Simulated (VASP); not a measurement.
# SiBrCl₃: atomisation energy

SiBrCl₃, molecule in box, 5 atoms in the cell. PBE; PAW potentials Cl, Si, Br (PBE set).

Vacuum between images (Å): 13; Box of the free atom (Å): 15; Starting geometry: molecule relaxed first with the same functional.

## Input

INCAR.step1:
```
  ALGO = All
  EDIFF = 1E-6
  ENCUT = 670
  GGA = PE
  ISEARCH = 1
  ISMEAR = 0
  ISPIN = 2
  ISYM = 0
  LASPH = True
  LCHARG = False
  LMAXMIX = 4
  LREAL = False
  LWAVE = False
  MAGMOM = 1
  NBANDS = 10
  NELM = 300
  PREC = Accurate
  SIGMA = 0.002
```

INCAR.step2, as INCAR.step1 but for:
```
- MAGMOM = 1
- NBANDS = 10
+ MAGMOM = 2
+ NBANDS = 8
```

INCAR.step4:
```
  ALGO = Normal
  EDIFF = 1E-6
  EDIFFG = -0.01
  ENCUT = 670
  GGA = PE
  IBRION = 2
  ISMEAR = 0
  ISYM = 0
  LASPH = True
  LCHARG = False
  LREAL = False
  LWAVE = False
  NELM = 120
  NSW = 40
  PREC = Accurate
  SIGMA = 0.01
```

KPOINTS:
```
Automatic mesh
0
Gamma
  1 1 1
  0 0 0
```

POSCAR.step1:
```
Cl
1.0
   15.0000000000      0.0000000000      0.0000000000
    0.0000000000     15.4000000000      0.0000000000
    0.0000000000      0.0000000000     15.8000000000
Cl
1
Direct
    0.5000000000      0.5000000000      0.5000000000
```

POSCAR.step2:
```
Si
1.0
   15.0000000000      0.0000000000      0.0000000000
    0.0000000000     15.4000000000      0.0000000000
    0.0000000000      0.0000000000     15.8000000000
Si
1
Direct
    0.5000000000      0.5000000000      0.5000000000
```

POSCAR.step3:
```
Br
1.0
   15.0000000000      0.0000000000      0.0000000000
    0.0000000000     15.4000000000      0.0000000000
    0.0000000000      0.0000000000     15.8000000000
Br
1
Direct
    0.5000000000      0.5000000000      0.5000000000
```

POSCAR.step4:
```
SiBrCl3
1.0
   16.2600000000      0.0000000000      0.0000000000
    0.0000000000     16.2600000000      0.0000000000
    0.0000000000      0.0000000000     16.2600000000
Cl Si Br
3 1 1
Direct
    0.4346457550      0.4587407106      0.6001529596
    0.5921577006      0.4004950907      0.4836743728
    0.4078422994      0.4282689573      0.3998470404
    0.4876683629      0.4695455043      0.4871531904
    0.5180968653      0.5995049093      0.4633093886
```

Commands (each step's output is kept before the next begins):
```
cat potpaw_PBE.64/Cl/POTCAR > POTCAR
cp INCAR.step1 INCAR
cp POSCAR.step1 POSCAR
mpirun -np 4 vasp_gam > vasp.out
cat potpaw_PBE.64/Si/POTCAR > POTCAR
rm WAVECAR CHG
cp INCAR.step2 INCAR
cp POSCAR.step2 POSCAR
mpirun -np 4 vasp_gam > vasp.out
cat potpaw_PBE.64/Br/POTCAR > POTCAR
rm WAVECAR CHG
cp INCAR.step1 INCAR
cp POSCAR.step3 POSCAR
mpirun -np 4 vasp_gam > vasp.out
cat potpaw_PBE.64/Cl/POTCAR potpaw_PBE.64/Si/POTCAR potpaw_PBE.64/Br/POTCAR > POTCAR
rm WAVECAR CHG
cp INCAR.step4 INCAR
cp POSCAR.step4 POSCAR
mpirun -np 4 vasp_gam > vasp.out
```

## Result

- Atomisation energy (eV): 16.03
- Shortest bond (Å): 2.037

Free atoms:

| atom | energy (eV) | moment (muB) |
|---|---|---|
| Cl | -0.371 | 1.0 |
| Si | -0.869 | 2.0 |
| Br | -0.270 | 1.0 |

VASP 6.6.1 took 836 s on 4 cores (Intel Xeon 6975P-C (Granite Rapids)), a shared host.
